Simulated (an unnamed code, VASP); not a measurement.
# SiC (wurtzite SiC, size series) in two plane-wave programs, part 2 of 2

Wanted: the spread between two codes on one cell, functional and k mesh. Of the first pair: The structure shown is the start of the unnamed-code relaxation below; VASP solves that cell, so the two are compared at the walk's first step.

VASP 6.6.1 and the unnamed code.

So far. Step 3 (VASP: single point, PBE, start cell, pair 1): The run ends at a pressure of 4.16 GPa, with forces up to 0.23 eV/Å.

**6. VASP: single point, PBE, relaxed cell, pair 2**

Level of this step: PBE; plane waves and PAW (Si, C) (VASP).

The same cell, functional and mesh now go to VASP, with its own data sets.

Contents of INCAR:

```
SYSTEM = SiC
PREC = Accurate
ENCUT = 600
EDIFF = 1E-06
NELM = 120
ISMEAR = 0
SIGMA = 0.01
LREAL = Auto
ALGO = Normal
GGA = PE
NBANDS = 100
LORBIT = 11
LWAVE = .FALSE.
LCHARG = .FALSE.
ISIF = 2
LASPH = .TRUE.
GGA_COMPAT = .FALSE.
EFERMI = MIDGAP
KPAR = 2
```

Contents of POSCAR:

```
SiC
1.0
    9.3110800000      0.0000000000      0.0000000000
   -4.6555400000      8.0636320000      0.0000000000
    0.0000000000      0.0000000000      5.0525500000
Si C
18 18
Direct
    0.0000000000      0.0000000000      0.0017000000
    0.1111100000      0.2222200000      0.5017000000
    0.0000000000      0.3333300000      0.0017000000
    0.1111100000      0.5555600000      0.5017000000
    0.0000000000      0.6666700000      0.0017000000
    0.1111100000      0.8888900000      0.5017000000
    0.3333300000      0.0000000000      0.0017000000
    0.4444400000      0.2222200000      0.5017000000
    0.3333300000      0.3333300000      0.0017000000
    0.4444400000      0.5555600000      0.5017000000
    0.3333300000      0.6666700000      0.0017000000
    0.4444400000      0.8888900000      0.5017000000
    0.6666700000      0.0000000000      0.0017000000
    0.7777800000      0.2222200000      0.5017000000
    0.6666700000      0.3333300000      0.0017000000
    0.7777800000      0.5555600000      0.5017000000
    0.6666700000      0.6666700000      0.0017000000
    0.7777800000      0.8888900000      0.5017000000
    0.1111100000      0.2222200000      0.1233000000
    0.0000000000      0.0000000000      0.6233000000
    0.1111100000      0.5555600000      0.1233000000
    0.0000000000      0.3333300000      0.6233000000
    0.1111100000      0.8888900000      0.1233000000
    0.0000000000      0.6666700000      0.6233000000
    0.4444400000      0.2222200000      0.1233000000
    0.3333300000      0.0000000000      0.6233000000
    0.4444400000      0.5555600000      0.1233000000
    0.3333300000      0.3333300000      0.6233000000
    0.4444400000      0.8888900000      0.1233000000
    0.3333300000      0.6666700000      0.6233000000
    0.7777800000      0.2222200000      0.1233000000
    0.6666700000      0.0000000000      0.6233000000
    0.7777800000      0.5555600000      0.1233000000
    0.6666700000      0.3333300000      0.6233000000
    0.7777800000      0.8888900000      0.1233000000
    0.6666700000      0.6666700000      0.6233000000
```

Contents of KPOINTS:

```
Automatic mesh
0
Gamma
1 1 2
0 0 0
```

The projector-augmented-wave data sets are Si and C (PBE family, release 64).

Run with:

```sh
$ mpirun -np 4 vasp_std
```

Log:

```text
[... set-up lines as in an earlier step ...]
 entering main loop
       N       E                     dE             d eps       ncg     rms          rms(c)
DAV:   1     0.474896020682E+03    0.47490E+03   -0.71526E+04   400   0.146E+03
DAV:   2    -0.246959607581E+03   -0.72186E+03   -0.67030E+03   488   0.241E+02
DAV:   3    -0.299933172371E+03   -0.52974E+02   -0.52388E+02   496   0.595E+01
DAV:   4    -0.301129880154E+03   -0.11967E+01   -0.11927E+01   488   0.971E+00
[...]
DAV:  13    -0.266551723421E+03   -0.46253E-05   -0.32114E-06   432   0.550E-03    0.358E-03
DAV:  14    -0.266551724432E+03   -0.10113E-05   -0.50992E-07   272   0.215E-03    0.192E-03
DAV:  15    -0.266551724955E+03   -0.52272E-06   -0.21685E-07   264   0.153E-03
   1 F= -.26655172E+03 E0= -.26655172E+03  d E =0.000000E+00
```

Parts of OUTCAR (step 6):

```text
  Total       -0.4808007     -0.4831528     -0.2758821     -0.0020370      0.0000000     -0.0000000
  in kB       -2.0306463     -2.0405805     -1.1651791     -0.0086031      0.0000000     -0.0000000
  external PRESSURE =      -1.7454686 kB  Pullay stress =       0.0000000 kB

 POSITION                                       TOTAL-FORCE (eV/Angst)
 -----------------------------------------------------------------------------------
      0.00000      0.00000      0.00859        -0.001579      0.000912      0.003919
     -0.00000      1.79190      2.53486         0.000797      0.002302      0.002920
     -1.55183      2.68785      0.00859        -0.000297      0.000692      0.002632
     -1.55188      4.47983      2.53486         0.000297     -0.000692      0.002632
     -3.10371      5.37578      0.00859        -0.000797     -0.002302      0.002920
     -3.10371      7.16768      2.53486         0.001579     -0.000912      0.003919
      3.10366      0.00000      0.00859         0.001595      0.001841      0.002920
      3.10366      1.79190      2.53486        -0.002090     -0.000406      0.002585
      1.55183      2.68785      0.00859         0.000694     -0.002013      0.002585
      1.55178      4.47983      2.53486         0.001608     -0.000928     -0.000057
     -0.00005      5.37578      0.00859        -0.001906      0.001100     -0.000770
     -0.00005      7.16768      2.53486         0.000748      0.000088      0.002632
      6.20742      0.00000      0.00859        -0.000748     -0.000088      0.002632
      6.20742      1.79190      2.53486         0.001906     -0.001100     -0.000770
[...]
-----------------------------------------------------------------------------------
    total drift:                               -0.000000      0.000000      0.033132

  FREE ENERGIE OF THE ION-ELECTRON SYSTEM (eV)
  ---------------------------------------------------
  free  energy   TOTEN  =      -266.5517249552 eV

  energy  without entropy=     -266.5517249552  energy(sigma->0) =     -266.55172496

[... 1 part as in an earlier step ...]

[... 2 further parts left out ...]
[key lines of the parts left out:]
E-fermi :   9.2863
```

The run ends at a pressure of -0.17 GPa, with forces up to 0.0043 eV/Å.

**7. Comparison**

What differs besides the data sets and the points named for the pairs above, as far as they apply: the unnamed code's pressure holds a Pulay correction, VASP's none; the unnamed code takes its cutoff from its data sets, VASP runs at 600 eV. Total energies have different zeros and are not compared.

The two programs side by side:

| quantity | unnamed code | VASP | difference |
| --- | --- | --- | --- |
| pressure (GPa) | 0.00 | -0.17 | +0.18 |
| gap on the k mesh (eV) | 2.330 | 2.328 | +0.002 |

The largest component of a force difference here is 4 meV/Å. A gap on the mesh is an upper bound, since the band edges may lie between its points.

**8. Results**

| Item | Value |
| --- | --- |
| r.m.s. force difference (single point, PBE, start cell, pair 1) | 0.36 meV/Å |
| difference in gap on the k mesh (single point, PBE, relaxed cell, pair 2) | 0.0019 eV |

In words: The r.m.s. force difference is 0.36 meV/Å (single point, PBE, start cell, pair 1), within the 12 meV/Å picked in this series as the mark of a large difference. Such differences can come from data sets, numerical settings and the points named under the comparisons, not from the functional's error against experiment.

[Lines on the potential files, build, host, timing and source positions are cut from VASP's logs without a mark.]

[Logs are printed without paths, hosts, clocks, repeated set-up lines and the standing remarks that a program may print on its own settings, such as how far it seeks lower states.]

[Hosts, paths, dates, database ids (printed as entryN), source tags and the programs' standing remarks are cut or masked in the printed files.]

[VASP runs that did not converge can be left out without a line of their own.]
